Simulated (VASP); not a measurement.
# TlZnI3 (Pm-3m) in VASP: further runs

TlZnI3 is run at these levels: PBE+D3(BJ); tasks: single point, relaxation of cell and atoms.

Everything below comes from runs of VASP 6.6.1. Logs are shortened: lines on timing, memory, paths and dates and some standing lists are left out, and cuts for length are marked.

### 1 The cell of the first run

It takes space group Pm-3m (No. 221, cubic). Conventional cell: a = 5.696 Å, b = 5.696 Å, c = 5.696 Å, α = 90.00°, β = 90.00°, γ = 90.00°. Within 5.3 Å of Tl (site symmetry m-3m) lie 12 I at 4.03 Å and 8 Zn at 4.93 Å. Within 3.8 Å of Zn (site symmetry m-3m) lie 6 I at 2.85 Å. Within 3.8 Å of I (site symmetry 4/mmm) lie 2 Zn at 2.85 Å.

### 2 Single point, PBE+D3(BJ)

The input, INCAR:

```
ALGO = Normal
EDIFF = 1E-6
ENCUT = 520
GGA = PE
ISIF = 2
ISMEAR = -1
IVDW = 12
LASPH = True
LCHARG = False
LREAL = False
LWAVE = False
NBANDS = 31
NELM = 100
PREC = Accurate
SIGMA = 0.02
```

The input, KPOINTS:

```
k-points
0
Gamma
  4 4 4
```

The input, POSCAR:

```
TlZnI3
1.0
    5.6960820451      0.0000000000      0.0000000000
    0.0000000000      5.6960820451      0.0000000000
    0.0000000000      0.0000000000      5.6960820451
Tl Zn I
1 1 3
Direct
    0.0000000000      0.0000000000      0.0000000000
    0.5000000000      0.5000000000      0.5000000000
    0.5000000000      0.5000000000      0.0000000000
    0.5000000000      0.0000000000      0.5000000000
    0.0000000000      0.5000000000      0.5000000000
```

Potentials or basis: VASP PAW PBE potentials, release 64 (Tl_d, Zn, I).

Command:

```
$ cat potpaw_PBE.64/Tl_d/POTCAR potpaw_PBE.64/Zn/POTCAR potpaw_PBE.64/I/POTCAR > POTCAR
$ mpirun -np 1 vasp_std > vasp.out
```

OUTCAR:

```text
EDIFF = 1E-6
   ENCUT = 520
   GGA = PE
   ISIF = 2
   ISMEAR = -1
   IVDW = 12
   LASPH = True
   LREAL = False
   NELM = 100
   PREC = Accurate
 IVDW          = 12

 ion  position               nearest neighbor table
   1  0.000  0.000  0.000-
   2  0.500  0.500  0.500-   3 2.85   4 2.85   5 2.85   3 2.85   4 2.85   5 2.85
   3  0.500  0.500  0.000-   2 2.85   2 2.85
   4  0.500  0.000  0.500-   2 2.85   2 2.85
   5  0.000  0.500  0.500-   2 2.85   2 2.85

  LATTYP: Found a simple cubic cell.
 ALAT       =     5.6960820451

  Lattice vectors:

 A1 = (   5.6960820451,   0.0000000000,   0.0000000000)
 A2 = (   0.0000000000,   5.6960820451,   0.0000000000)
 A3 = (   0.0000000000,   0.0000000000,   5.6960820451)

Analysis of symmetry for initial positions (statically):
=====================================================================
 Subroutine PRICEL returns:
 Original cell was already a primitive cell.

 Routine SETGRP: Setting up the symmetry group for a
 simple cubic supercell.

 Subroutine GETGRP returns: Found 48 space group operations
 (whereof 48 operations were pure point group operations)
 out of a pool of 48 trial point group operations.

The static configuration has the point symmetry O_h .

Analysis of symmetry for dynamics (positions and initial velocities):
=====================================================================
 Subroutine PRICEL returns:
 Original cell was already a primitive cell.

 Routine SETGRP: Setting up the symmetry group for a
 simple cubic supercell.

 Subroutine GETGRP returns: Found 48 space group operations
 (whereof 48 operations were pure point group operations)
 out of a pool of 48 trial point group operations.

The dynamic configuration has the point symmetry O_h .

 Subroutine INISYM returns: Found 48 space group operations
 (whereof 48 operations are pure point group operations),
 and found     1 'primitive' translations

----------------------------------------------------------------------------------------

                                     Primitive cell

  volume of cell :     184.8114

  direct lattice vectors                    reciprocal lattice vectors
[... 74 lines left out ...]
   LSORBIT =      F    spin-orbit coupling
   LASPH  =      T    aspherical Exc in radial PAW
   ENCUT  =  520.0 eV  38.22 Ry    6.18 a.u.  10.59 10.59 10.59*2*pi/ulx,y,z
   NELM   =    100;   NELMIN=  2; NELMDL= -5     # of ELM steps
   EDIFF  = 0.1E-05   stopping-criterion for ELM
   LREAL  =      F    real-space projection
   EDIFFG = 0.1E-04   stopping-criterion for IOM
   NSW    =      0    number of steps for IOM
   IBRION =     -1    ionic relax: 0-MD 1-quasi-New 2-CG
   NFREE  =      0    steps in history (QN), initial steepest desc. (CG)
   ISIF   =      2    stress and relaxation
   ISYM   =      2    0-nonsym 1-usesym 2-fastsym
   POTIM  = 0.5000    time-step for ionic-motion
   TEBEG  =    0.0;   TEEND  =   0.0 temperature during run
   PSTRESS=    0.0 pullay stress
   NELECT =      46.0000    total number of electrons
   NUPDOWN=      -1.0000    fix difference up-down
   EMIN   =  10.00;   EMAX   =-10.00  energy-range for DOS
   EFERMI =   0.00;   METHOD = LEGACY
   ISMEAR =    -1;   SIGMA  =   0.02  broadening in eV -4-tet -1-fermi 0-gaus
   EFERMI_NEDOS =   21; number of points for ismear=-14 and -15
   IALGO  =     38    algorithm
   IMIX   =      4    mixing-type and parameters
     AMIX     =   0.40;   BMIX     =  1.00
     AMIX_MAG =   1.60;   BMIX_MAG =  1.00
  volume/ion in A,a.u.               =      36.96       249.43
  Fermi-wavevector in a.u.,A,eV,Ry     =   1.029796  1.946032 14.428704  1.060480
  Thomas-Fermi vector in A             =   2.163862
   LORBIT       =      0    0 simple, 1 ext, 2 COOP (PROOUT), +10 PAW based schemes
   GGA     = PE    functional components
   LHFCALC =     F    Hartree Fock is set to
   AEXX    =    0.0000 exact exchange contribution
   IVDW    =    12    specifies the selected vdW correction
   LEPSILON=     F    determine dielectric tensor
   LRPA    =     F    only Hartree local field effects (RPA)
 non-spin polarized calculation
  energy-cutoff  :      520.00
  volume of cell :      184.81
 maximum number of plane-waves:      4995
   NGX = 21   NGY = 21   NGZ = 21

 number of electron      46.0000003 magnetization

 Free energy of the ion-electron system (eV)
  ---------------------------------------------------
  ext. energy  EPLUGINS =         0.00000000
  ---------------------------------------------------
  free energy    TOTEN  =       -10.13975569 eV

  energy without entropy =      -10.13760613  energy(sigma->0) =      -10.13868091

 E-fermi :   2.5404     XC(G=0):  -8.4015

 val. band max:        2.4945579460   @ k =   0.5000   0.5000   0.5000
 cond. band min:       3.3670278543   @ k =   0.2500   0.0000   0.0000
 fundamental gap:      0.8724699083
 Fermi energy:         2.5403848269

 k-point     1 :       0.0000    0.0000    0.0000
  band No.  band energies     occupation
      1      -9.8166      2.00000
      2      -8.8545      2.00000
      3      -8.8545      2.00000
      4      -8.1821      2.00000
      5      -8.1821      2.00000
      6      -8.1821      2.00000
[... 329 lines left out ...]
     30       7.6521      0.00000
     31      10.0306      0.00000

------------------------ aborting loop because EDIFF is reached ----------------------------------------

 Edisp (eV)   -1.65593

 E8    (eV) :    -0.7740

  FORCE on cell =-STRESS in cart. coord.  units (eV):
  Direction    XX          YY          ZZ          XY          YZ          ZX
  --------------------------------------------------------------------------------------
  -------------------------------------------------------------------------------------
  Total       0.00624     0.00624     0.00624    -0.00000     0.00000    -0.00000
  in kB       0.05413     0.05413     0.05413    -0.00000     0.00000    -0.00000
  external pressure =        0.05 kB  Pullay stress =        0.00 kB

 VOLUME and BASIS-vectors are now :
 -----------------------------------------------------------------------------
  energy-cutoff  :      520.00
  volume of cell :      184.81
      direct lattice vectors                 reciprocal lattice vectors
     5.696082045  0.000000000  0.000000000     0.175559269  0.000000000  0.000000000
     0.000000000  5.696082045  0.000000000     0.000000000  0.175559269  0.000000000
     0.000000000  0.000000000  5.696082045     0.000000000  0.000000000  0.175559269

 POSITION                                       TOTAL-FORCE (eV/Angst)
 -----------------------------------------------------------------------------------
      0.00000      0.00000      0.00000         0.000000      0.000000      0.000000
      2.84804      2.84804      2.84804         0.000000      0.000000      0.000000
      2.84804      2.84804      0.00000         0.000000      0.000000      0.000000
      2.84804      0.00000      2.84804         0.000000      0.000000      0.000000
      0.00000      2.84804      2.84804         0.000000      0.000000      0.000000
 -----------------------------------------------------------------------------------
    total drift:                                0.000000     -0.000000     -0.000000

  FREE ENERGIE OF THE ION-ELECTRON SYSTEM (eV)
  ---------------------------------------------------
  free  energy   TOTEN  =       -11.7956876155 eV

  energy  without entropy=      -11.7935380528  energy(sigma->0) =      -11.79461283
```

Wall time 28 s (1 thread of Intel Xeon 6975P-C (Granite Rapids), shared host); peak memory 0.28 GiB.

What came out:

| Quantity | Value |
| --- | --- |
| Free energy | -11.7957 eV |
| Pressure | 0.0 GPa |
| Band gap on the k mesh | zero (bands 23 and 24 overlap by 0.70 eV) |
| Dispersion energy per atom | -0.331 eV |

Caveat: spin-orbit coupling is left out, which moves the levels of the heavy elements.

### 3 Relaxation of cell and atoms, PBE+D3(BJ)

This run uses another cell than the first one, of 25.38 Å³/atom.

The input, INCAR:

```
ALGO     = Normal         # electronic algorithm
EDIFF    = 1E-6           # SCF threshold, eV
EDIFFG   = -0.01          # ionic threshold
ENCUT    = 600            # plane-wave cutoff, eV
GGA      = PE             # functional
IBRION   = 2              # ionic algorithm
ISIF     = 3              # what is computed and relaxed
ISMEAR   = -1             # smearing method
IVDW     = 12             # dispersion correction
LASPH    = True           # aspherical terms in the spheres
LCHARG   = False          # write CHGCAR
LREAL    = False          # projectors in reciprocal space
LWAVE    = False          # write WAVECAR
NELM     = 80             # most SCF steps
NSW      = 100            # ionic steps
PREC     = Accurate       # precision mode
SIGMA    = 0.02           # smearing width, eV
```

KPOINTS is that of step 2.

POSCAR, as its differences from that of step 2:

```diff
@@ -2,5 +2,5 @@
 1.0
-    5.6960820451      0.0000000000      0.0000000000
-    0.0000000000      5.6960820451      0.0000000000
-    0.0000000000      0.0000000000      5.6960820451
+    5.0251742085      0.0000000000      0.0000000000
+    0.0000000000      5.0251742085      0.0000000000
+    0.0000000000      0.0000000000      5.0251742085
 Tl Zn I
```

Potentials or basis: VASP PAW PBE potentials, release 64 (Tl_d, Zn, I).

Command:

```
$ cat potpaw_PBE.64/Tl_d/POTCAR potpaw_PBE.64/Zn/POTCAR potpaw_PBE.64/I/POTCAR > POTCAR
$ mpirun -np 1 vasp_std > vasp.out
```

Run time: 66 s. Hardware: 1 thread of Intel Xeon 6975P-C (Granite Rapids), shared host; peak memory 0.28 GiB.

It converged, with:

- Free energy: -11.7885 eV
- Relaxed volume: 36.95 Å³/atom
- Relaxed cell: a = 5.696 Å, b = 5.696 Å, c = 5.696 Å, α = 90.00°, β = 90.00°, γ = 90.00°
- Space group after relaxing (to 0.1 Å): Pm-3m (No. 221)
- Energy gained by relaxing: 436.7 meV/atom
- Ionic steps: 5
- Pressure after relaxing: 0.0 GPa
- Band gap on the k mesh: zero (bands 23 and 24 overlap by 0.70 eV)
- Dispersion energy per atom: -0.331 eV

The path:
```
step  energy change (eV)  largest force (eV/Å)  pressure (GPa)  volume (Å³)
   1              0.0000                0.0000           18.42       126.90
   2             -2.1731                0.0000           -0.94       188.38
   3             -2.1569                0.0000            0.99       178.32
   4             -2.1818                0.0000            0.40       183.31
   5             -2.1837                0.0000            0.01       184.77
```

Final structure:
```yaml
crystal:
  lattice:
    - [5.69567, 0.00000, 0.00000]
    - [0.00000, 5.69567, 0.00000]
    - [0.00000, 0.00000, 5.69567]
  atoms:
    - { symbol: Tl, position: [0.00000, 0.00000, 0.00000] }
    - { symbol: Zn, position: [0.50000, 0.50000, 0.50000] }
    - { symbol: I, position: [0.50000, 0.50000, 0.00000] }
    - { symbol: I, position: [0.50000, 0.00000, 0.50000] }
    - { symbol: I, position: [0.00000, 0.50000, 0.50000] }
```

Levels at points of the mesh, in eV from the Fermi level:
```
           k point  band 21  band 22  band 23  band 24  band 25  band 26
(0.00, 0.00, 0.00)    -0.91    -0.75    -0.75    -0.75     4.31     4.31
(0.50, 0.00, 0.00)    -1.19    -0.73    -0.73     1.86     2.86     3.59
(0.50, 0.50, 0.00)    -1.35    -0.43    -0.05     2.75     3.54     3.54
(0.50, 0.50, 0.50)    -0.05    -0.05    -0.05     3.98     3.98     3.98
```

Caveat: the volume moved by over 15 % at a fixed basis, so the end points are rough; spin-orbit coupling is left out, which moves the levels of the heavy elements.

The gap in the log of VASP goes by the Fermi energy; the results here count the filled bands.